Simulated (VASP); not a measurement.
Output of a VASP run:

**OUTCAR**
```
 ion  position               nearest neighbor table
   1  0.000  0.000  0.269-  11 2.39  11 2.39  11 2.39
   2  0.667  0.333  0.372-  12 2.39  12 2.39  11 2.39  12 2.39
   3  0.333  0.667  0.321-  11 2.39  11 2.39  12 2.39  11 2.39
   4  0.333  0.667  0.474-  13 2.39  12 2.39  13 2.39  13 2.39
   5  0.000  0.000  0.423-  12 2.39  13 2.39  12 2.39  12 2.39
   6  0.000  0.000  0.577-  14 2.39  13 2.39  14 2.39  14 2.39
   7  0.667  0.333  0.526-  13 2.39  14 2.39  13 2.39  13 2.39
   8  0.667  0.333  0.679-  15 2.39  15 2.39  14 2.39  15 2.39
   9  0.333  0.667  0.628-  14 2.39  14 2.39  15 2.39  14 2.39
  10  0.000  0.000  0.731-  15 2.39  15 2.39  15 2.39
  11  0.667  0.333  0.295-   3 2.39   3 2.39   1 2.39   2 2.39   1 2.39   1 2.39   3 2.39
  12  0.333  0.667  0.398-   2 2.39   2 2.39   5 2.39   3 2.39   4 2.39   5 2.39   5 2.39   2 2.39
  LATTYP: Found a hexagonal cell.
 ALAT       =     3.9035619899
 C/A-ratio  =     7.9676849608
 Subroutine PRICEL returns:
 Original cell was already a primitive cell.
 Subroutine GETGRP returns: Found 12 space group operations
The static configuration has the point symmetry D_3d.
The dynamic configuration has the point symmetry D_3d.
 Subroutine INISYM returns: Found 12 space group operations
 Subroutine IBZKPT returns following result:
 Found      7 irreducible k-points:

 Following reciprocal coordinates:
            Coordinates               Weight
  0.000000  0.000000  0.000000      1.000000
  0.166667 -0.000000  0.000000      6.000000
  0.333333 -0.000000  0.000000      6.000000
  0.500000  0.000000  0.000000      3.000000
  0.166667  0.166667  0.000000      6.000000
  0.333333  0.166667  0.000000     12.000000
  0.333333  0.333333  0.000000      2.000000
   k-points           NKPTS =      7   k-points in BZ     NKDIM =      7   number of bands    NBANDS=     72
   number of dos      NEDOS =    301   number of ions     NIONS =     15
   total plane-waves  NPLWV =  64800
   dimension x,y,z NGX =    20 NGY =   20 NGZ =  162
   dimension x,y,z NGXF=    40 NGYF=   40 NGZF=  324
   ions per type =              10   5
   PREC   = normal    normal or accurate (medium, high low for compatibility)
   ISTART =      0    job   : 0-new  1-cont  2-samecut
   ICHARG =      2    charge: 1-file 2-atom 10-const
   ISPIN  =      1    spin polarized calculation?
   LNONCOLLINEAR =      F non collinear calculations
   LSORBIT =      F    spin-orbit coupling
   INIWAV =      1    electr: 0-lowe 1-rand  2-diag
   ENCUT  =  450.0 eV  33.07 Ry    5.75 a.u.   6.75  6.75 53.80*2*pi/ulx,y,z
   NELM   =    100;   NELMIN=  4; NELMDL= -5     # of ELM steps
   EDIFF  = 0.1E-04   stopping-criterion for ELM
   LREAL  =      F    real-space projection
   NLSPLINE    = F    spline interpolate recip. space projectors
   LMAXMIX     =    2 max onsite mixed and CHGCAR
   VOSKOWN=      0    Vosko Wilk Nusair interpolation
   EDIFFG = -.3E-01   stopping-criterion for IOM
   NSW    =     50    number of steps for IOM
   NBLOCK =      1;   KBLOCK =     50    inner block; outer block
   IBRION =      2    ionic relax: 0-MD 1-quasi-New 2-CG
   NFREE  =      1    steps in history (QN), initial steepest desc. (CG)
   ISIF   =      2    stress and relaxation
   ISYM   =      2    0-nonsym 1-usesym 2-fastsym
   TEIN   =    0.0    initial temperature
   TEBEG  =    0.0;   TEEND  =   0.0 temperature during run
   SMASS  =  -3.00    Nose mass-parameter (am)
   PSTRESS=    0.0 pullay stress
   NELECT =     120.0000    total number of electrons
   EFERMI =   0.00;   METHOD = LEGACY
   ISMEAR =     0;   SIGMA  =   0.05  broadening in eV -4-tet -1-fermi 0-gaus
   IALGO  =     38    algorithm
   LDIAG  =      T    sub-space diagonalisation (order eigenvalues)
   IMIX   =      4    mixing-type and parameters
     AMIX     =   0.40;   BMIX     =  1.00
     AMIX_MAG =   1.60;   BMIX_MAG =  1.00
     AMIN     =   0.10
   GGA     = PE    functional components
   VOSKOWN =     0    Vosko Wilk Nusair interpolation
   LHFCALC =     F    Hartree Fock is set to
   LHFONE  =     F    Hartree Fock one center treatment
   AEXX    =    0.0000 exact exchange contribution
   IVDW    =     0    specifies the selected vdW correction
...
```

OSZICAR:
```
...
DAV:  13    -0.861427632656E+02   -0.77285E-03   -0.30281E-03  1336   0.310E-01    0.760E-02
DAV:  14    -0.861433451458E+02   -0.58188E-03   -0.82753E-04  1336   0.155E-01    0.503E-02
DAV:  15    -0.861442051301E+02   -0.85998E-03   -0.25852E-04  1296   0.907E-02    0.163E-02
DAV:  16    -0.861445682351E+02   -0.36310E-03   -0.37444E-05  1072   0.286E-02    0.137E-02
DAV:  17    -0.861450829333E+02   -0.51470E-03   -0.60995E-05   952   0.456E-02    0.129E-02
DAV:  18    -0.861451176928E+02   -0.34760E-04   -0.17203E-05   848   0.223E-02    0.111E-02
DAV:  19    -0.861451997013E+02   -0.82008E-04   -0.18629E-05   864   0.287E-02    0.818E-03
DAV:  20    -0.861452271058E+02   -0.27405E-04   -0.37106E-06   768   0.115E-02    0.604E-03
DAV:  21    -0.861452535043E+02   -0.26398E-04   -0.43530E-06   752   0.990E-03    0.558E-03
DAV:  22    -0.861452729175E+02   -0.19413E-04   -0.13401E-06   760   0.735E-03    0.539E-03
DAV:  23    -0.861452841830E+02   -0.11265E-04   -0.12824E-06   760   0.616E-03    0.531E-03
DAV:  24    -0.861452885971E+02   -0.44141E-05   -0.33410E-07   784   0.277E-03
   1 F= -.86145289E+02 E0= -.86145289E+02  d E =-.861453E+02
       N       E                     dE             d eps       ncg     rms          rms(c)
DAV:   1    -0.861457179050E+02   -0.43372E-03   -0.50848E-01  1040   0.351E+00    0.135E-01
DAV:   2    -0.861468978294E+02   -0.11799E-02   -0.14038E-02  1184   0.567E-01    0.654E-02
DAV:   3    -0.861468455503E+02    0.52279E-04   -0.29067E-04  1624   0.836E-02    0.374E-02
DAV:   4    -0.861467923553E+02    0.53195E-04   -0.10194E-04  1184   0.905E-02    0.109E-02
DAV:   5    -0.861467918566E+02    0.49864E-06   -0.48495E-05  1152   0.368E-02
   2 F= -.86146792E+02 E0= -.86146792E+02  d E =-.150326E-02
       N       E                     dE             d eps       ncg     rms          rms(c)
DAV:   1    -0.861451142381E+02    0.16781E-02   -0.11413E+00  1008   0.526E+00    0.206E-01
DAV:   2    -0.861477228682E+02   -0.26086E-02   -0.31679E-02  1184   0.853E-01    0.982E-02
DAV:   3    -0.861475915261E+02    0.13134E-03   -0.67071E-04  1632   0.132E-01    0.561E-02
DAV:   4    -0.861474590554E+02    0.13247E-03   -0.25035E-04  1312   0.154E-01    0.159E-02
DAV:   5    -0.861474621322E+02   -0.30768E-05   -0.13036E-04  1216   0.620E-02    0.168E-02
DAV:   6    -0.861474629202E+02   -0.78801E-06   -0.11298E-05   792   0.171E-02
   3 F= -.86147463E+02 E0= -.86147463E+02  d E =-.217432E-02
       N       E                     dE             d eps       ncg     rms          rms(c)
DAV:   1    -0.861473168149E+02    0.14532E-03   -0.32880E-01  1072   0.259E+00    0.752E-02
DAV:   2    -0.861479805772E+02   -0.66376E-03   -0.70256E-03  1168   0.381E-01    0.377E-02
DAV:   3    -0.861479698590E+02    0.10718E-04   -0.15805E-04  1560   0.563E-02    0.243E-02
DAV:   4    -0.861479605078E+02    0.93512E-05   -0.42536E-05   984   0.625E-02
   4 F= -.86147961E+02 E0= -.86147961E+02  d E =-.497588E-03
       N       E                     dE             d eps       ncg     rms          rms(c)
DAV:   1    -0.861479828094E+02   -0.12950E-04   -0.32367E-02  1080   0.813E-01    0.257E-02
DAV:   2    -0.861480442039E+02   -0.61394E-04   -0.66802E-04  1200   0.120E-01    0.121E-02
DAV:   3    -0.861480414920E+02    0.27119E-05   -0.10551E-05   864   0.210E-02    0.868E-03
DAV:   4    -0.861480395930E+02    0.18989E-05   -0.71683E-06   792   0.315E-02
   5 F= -.86148040E+02 E0= -.86148040E+02  d E =-.576673E-03
```

OUTCAR:
```
------------------------ aborting loop because EDIFF is reached ----------------------------------------
  FORCE on cell =-STRESS in cart. coord.  units (eV):
  Direction    XX          YY          ZZ          XY          YZ          ZX
  --------------------------------------------------------------------------------------
  Total       -5.6701012     -5.6700996     -3.0890880      0.0000008      0.0000000     -0.0000000
  in kB      -22.1337719    -22.1337655    -12.0585447      0.0000033      0.0000000     -0.0000000
  external PRESSURE =     -18.7753607 kB  Pullay stress =       0.0000000 kB
  volume of cell :      410.44
      direct lattice vectors                 reciprocal lattice vectors
     3.903561990  0.000000000  0.000000000     0.256176283  0.147903505  0.000000000
    -1.951781501  3.380583366  0.000000000     0.000000000  0.295806934  0.000000000
     0.000000000  0.000000000 31.102352161     0.000000000  0.000000000  0.032151909
 POSITION                                       TOTAL-FORCE (eV/Angst)
 -----------------------------------------------------------------------------------
      0.00000      0.00000      8.37118        -0.000000     -0.000000      0.008039
      1.95178      1.12686     11.55649        -0.000000      0.000000     -0.001834
     -0.00000      2.25372      9.98510        -0.000000     -0.000000      0.013519
     -0.00000      2.25372     14.75267         0.000000     -0.000000     -0.005200
      0.00000      0.00000     13.15888        -0.000000     -0.000000     -0.012136
      0.00000      0.00000     17.94347        -0.000000     -0.000000      0.012136
      1.95178      1.12686     16.34968        -0.000000      0.000000      0.005200
      1.95178      1.12686     21.11725        -0.000000     -0.000000     -0.013519
     -0.00000      2.25372     19.54586         0.000000     -0.000000      0.001834
      0.00000      0.00000     22.73117        -0.000000      0.000000     -0.008039
      1.95178      1.12686      9.18544        -0.000000      0.000000     -0.020612
     -0.00000      2.25372     12.35966        -0.000000      0.000000     -0.001166
      0.00000      0.00000     15.55118        -0.000000     -0.000000     -0.000000
      1.95178      1.12686     18.74269         0.000000     -0.000000      0.001166
     -0.00000      2.25372     21.91691         0.000000     -0.000000      0.020612
 -----------------------------------------------------------------------------------
    total drift:                                0.000000      0.000000      0.000000
  FREE ENERGIE OF THE ION-ELECTRON SYSTEM (eV)
  ---------------------------------------------------
  free  energy   TOTEN  =       -86.1480395930 eV

  energy  without entropy=      -86.1480395930  energy(sigma->0) =      -86.14803959

 reached required accuracy - stopping structural energy minimisation
```
(Selected blocks of OUTCAR.)

File POSCAR:
```
CaF2(111) slab
1
    3.9035619899     0.0000000000     0.0000000000
   -1.9517815005     3.3805833662    -0.0000000000
   -0.0000000000    -0.0000000000    31.1023521606
F Ca
10 5
Direct
  0.0000000000   0.0000000000   0.2694290000
  0.6666670000   0.3333330000   0.3719050000
  0.3333330000   0.6666670000   0.3206670000
  0.3333330000   0.6666670000   0.4743810000
  0.0000000000   0.0000000000   0.4231430000
  0.0000000000   0.0000000000   0.5768570000
  0.6666670000   0.3333330000   0.5256190000
  0.6666670000   0.3333330000   0.6793330000
  0.3333330000   0.6666670000   0.6280950000
  0.0000000000   0.0000000000   0.7305710000
  0.6666670000   0.3333330000   0.2950480000
  0.3333330000   0.6666670000   0.3975240000
  0.0000000000   0.0000000000   0.5000000000
  0.6666670000   0.3333330000   0.6024760000
  0.3333330000   0.6666670000   0.7049520000
```

Q: Write an INCAR and KPOINTS that could have produced this output.

A: This is not unique; one that fits is the input of the run itself, PBE GGA, plane waves, VASP's PBE PAW potentials (set 64).

INCAR:
```
EDIFFG = -0.03   # ionic stop
PREC = Normal
EDIFF = 1E-5   # SCF stop (eV)
ENCUT = 450   # plane-wave cut-off (eV)
ALGO = Normal
GGA = PE
LASPH = .TRUE.
LDIPOL = .TRUE.
NSW = 50
LREAL = .FALSE.   # projection in real space or not
SYSTEM = CaF2(111) slab
IDIPOL = 3
NELM = 100   # most electronic steps
SIGMA = 0.05   # width (eV)
IBRION = 2
DIPOL = 0.5 0.5 0.5
LCHARG = .FALSE.
ISMEAR = 0   # Gaussian
LWAVE = .TRUE.
NELMIN = 4
ISIF = 2
```

KPOINTS:
```
Automatic mesh
0
Gamma
6 6 1
0 0 0
```

POTCAR, in this order: F Ca_sv (PBE.64 set). Program: vasp_std.

At this cut-off the stress carries a Pulay error, which pulls relaxed volumes low.

The cell is a thin slab with vacuum, built from CaF2 (fluorite): (111) face.
